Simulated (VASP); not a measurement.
Level of theory: PBE GGA with spin-orbit coupling, VASP's PBE PAW potentials (set 64) (plane waves; VASP 6.6.1).

Input for VASP: a small ordered cell of the diamond structure that stands in for a Si-Ge alloy

### INCAR
```
# general
SYSTEM      =  Ge2Si6
PREC        =  Accurate
ENCUT       =  400   # plane-wave cut-off (eV)
LREAL       =  F
LASPH       =  T

# electronic loop
EDIFF       =  1E-6
NELM        =  100
ALGO        =  Normal
LMAXMIX     =  4   # l cut-off of mixed one-centre charges

# smearing
ISMEAR      =  0   # Gaussian
SIGMA       =  0.05   # width (eV)

# functional
GGA         =  PE   # PBE
GGA_COMPAT  =  F

# spin
MAGMOM      =  24*0
LSORBIT     =  T

# output
LWAVE       =  T
LCHARG      =  F
```

**KPOINTS**
```
K-points
0
gamma
 4 4 4
0 0 0
```

POSCAR:
```
Ge2Si6
1
    5.5273445811    -0.0015608248    -0.0015608248
   -0.0015608248     5.5273445811    -0.0015608248
   -0.0015608248    -0.0015608248     5.5273445811
Ge Si
2 6
Direct
  0.9968330647   0.9968330647   0.9968330647
  0.2531669353   0.2531669353   0.2531669353
  0.5029660938   0.5029660938   0.9970472704
  0.7470339062   0.7470339062   0.2529527296
  0.5029660938   0.9970472704   0.5029660938
  0.7470339062   0.2529527296   0.7470339062
  0.9970472704   0.5029660938   0.5029660938
  0.2529527296   0.7470339062   0.7470339062
```

POTCAR, in this order: Ge_d Si (PBE.64 set). Program: vasp_ncl.

The resulting files:

OSZICAR:
```
       N       E                     dE             d eps       ncg     rms          rms(c)
DAV:   1     0.452493908082E+03    0.45249E+03   -0.19294E+04  2104   0.236E+03
DAV:   2     0.465870421346E+02   -0.40591E+03   -0.39151E+03  1612   0.715E+02
DAV:   3    -0.363805199024E+02   -0.82968E+02   -0.80444E+02  1898   0.182E+02
DAV:   4    -0.418656437283E+02   -0.54851E+01   -0.54351E+01  1912   0.572E+01
DAV:   5    -0.420520559139E+02   -0.18641E+00   -0.18593E+00  2010   0.101E+01    0.873E+00
DAV:   6    -0.416612831457E+02    0.39077E+00   -0.29663E-01  2034   0.314E+00    0.527E+00
DAV:   7    -0.414734921269E+02    0.18779E+00   -0.46781E-01  1884   0.315E+00    0.447E-01
DAV:   8    -0.414771140409E+02   -0.36219E-02   -0.33278E-02  1936   0.166E+00    0.339E-01
DAV:   9    -0.414788280812E+02   -0.17140E-02   -0.52250E-03  2024   0.401E-01    0.157E-01
DAV:  10    -0.414794668140E+02   -0.63873E-03   -0.10454E-03  1968   0.290E-01    0.738E-02
DAV:  11    -0.414797762598E+02   -0.30945E-03   -0.52557E-04  1772   0.135E-01    0.194E-02
DAV:  12    -0.414797801412E+02   -0.38814E-05   -0.42160E-05  1768   0.336E-02    0.168E-02
DAV:  13    -0.414797820549E+02   -0.19137E-05   -0.45266E-06  1680   0.150E-02    0.628E-03
DAV:  14    -0.414797820190E+02    0.35920E-07   -0.18048E-06  1544   0.101E-02
   1 F= -.41479782E+02 E0= -.41479782E+02  d E =-.117744E-09  mag=    -0.0000     0.0000    -0.0000
```

File OUTCAR:
```
------------------------ aborting loop because EDIFF is reached ----------------------------------------
  FORCE on cell =-STRESS in cart. coord.  units (eV):
  Direction    XX          YY          ZZ          XY          YZ          ZX
  --------------------------------------------------------------------------------------
  Total        0.0780067      0.0780067      0.0780067      0.0242283      0.0242283      0.0242283
  in kB        0.7401048      0.7401048      0.7401048      0.2298712      0.2298712      0.2298712
  external PRESSURE =       0.7401048 kB  Pullay stress =       0.0000000 kB
  volume of cell :      168.87
      direct lattice vectors                 reciprocal lattice vectors
     5.527344581 -0.001560825 -0.001560825     0.180918730  0.000051103  0.000051103
    -0.001560825  5.527344581 -0.001560825     0.000051103  0.180918730  0.000051103
    -0.001560825 -0.001560825  5.527344581     0.000051103  0.000051103  0.180918730
 POSITION                                       TOTAL-FORCE (eV/Angst)
 -----------------------------------------------------------------------------------
      5.50673      5.50673      5.50673        -0.006753     -0.006753     -0.006753
      1.39855      1.39855      1.39855         0.006753      0.006753      0.006753
      2.77773      2.77773      5.50945        -0.006754     -0.006754     -0.008621
      4.12755      4.12755      1.39582         0.006754      0.006754      0.008621
      2.77773      5.50945      2.77773        -0.006754     -0.008621     -0.006754
      4.12755      1.39582      4.12755         0.006754      0.008621      0.006754
      5.50945      2.77773      2.77773        -0.008621     -0.006754     -0.006754
      1.39582      4.12755      4.12755         0.008621      0.006754      0.006754
 -----------------------------------------------------------------------------------
    total drift:                               -0.000000      0.000000      0.000000
  FREE ENERGIE OF THE ION-ELECTRON SYSTEM (eV)
  ---------------------------------------------------
  free  energy   TOTEN  =       -41.4797820190 eV

  energy  without entropy=      -41.4797820188  energy(sigma->0) =      -41.47978202

 Ion:    1  E_soc:     -0.0178045

 Ion:    2  E_soc:     -0.0178045

 Ion:    3  E_soc:     -0.0003367

 Ion:    4  E_soc:     -0.0003367

 Ion:    5  E_soc:     -0.0003367

 Ion:    6  E_soc:     -0.0003367

 Ion:    7  E_soc:     -0.0003367

 Ion:    8  E_soc:     -0.0003367
```
(Selected blocks of OUTCAR.)

The band edges below are the extremes on the 4 4 4 mesh. In this eight-atom cell the X points of the diamond lattice fold onto Γ, so a conduction band minimum at Γ doesn't mean a direct gap, and the true minimum can lie between mesh points.

File OUTCAR:
```
 val. band max:        5.4189880429   @ k =   0.0000   0.0000   0.0000

 cond. band min:       5.8183625393   @ k =   0.0000   0.0000   0.0000


 Fermi energy:         5.6202445280

 k-point     1 :       0.0000    0.0000    0.0000
  band No.  band energies     occupation
      1     -19.1913      1.00000
      2     -19.1913      1.00000
      3     -19.1562      1.00000
      4     -19.1562      1.00000
      5     -19.1488      1.00000
      6     -19.1488      1.00000
      7     -19.1477      1.00000
      8     -19.1477      1.00000
      9     -18.6210      1.00000
     10     -18.6210      1.00000
     11     -18.6040      1.00000
     12     -18.6040      1.00000
     13     -18.5731      1.00000
     14     -18.5731      1.00000
     15     -18.5637      1.00000
     16     -18.5637      1.00000
     17     -18.5341      1.00000
     18     -18.5341      1.00000
     19     -18.5216      1.00000
     20     -18.5216      1.00000
     21      -6.6490      1.00000
     22      -6.6490      1.00000
     23      -2.9968      1.00000
     24      -2.9968      1.00000
     25      -2.9346      1.00000
     26      -2.9346      1.00000
     27      -2.4623      1.00000
     28      -2.4623      1.00000
     29      -2.4553      1.00000
     30      -2.4553      1.00000
     31      -2.4553      1.00000
     32      -2.4553      1.00000
     33      -2.4500      1.00000
     34      -2.4500      1.00000
     35       2.4663      1.00000
     36       2.4663      1.00000
     37       2.4879      1.00000
     38       2.4879      1.00000
     39       2.5079      1.00000
     40       2.5079      1.00000
     41       2.5426      1.00000
     42       2.5426      1.00000
     43       2.5944      1.00000
     44       2.5944      1.00000
     45       2.5976      1.00000
     46       2.5976      1.00000
     47       5.2956      1.00000
     48       5.2956      1.00000
     49       5.4106      1.00000
     50       5.4106      1.00000
     51       5.4190      1.00000
...
```
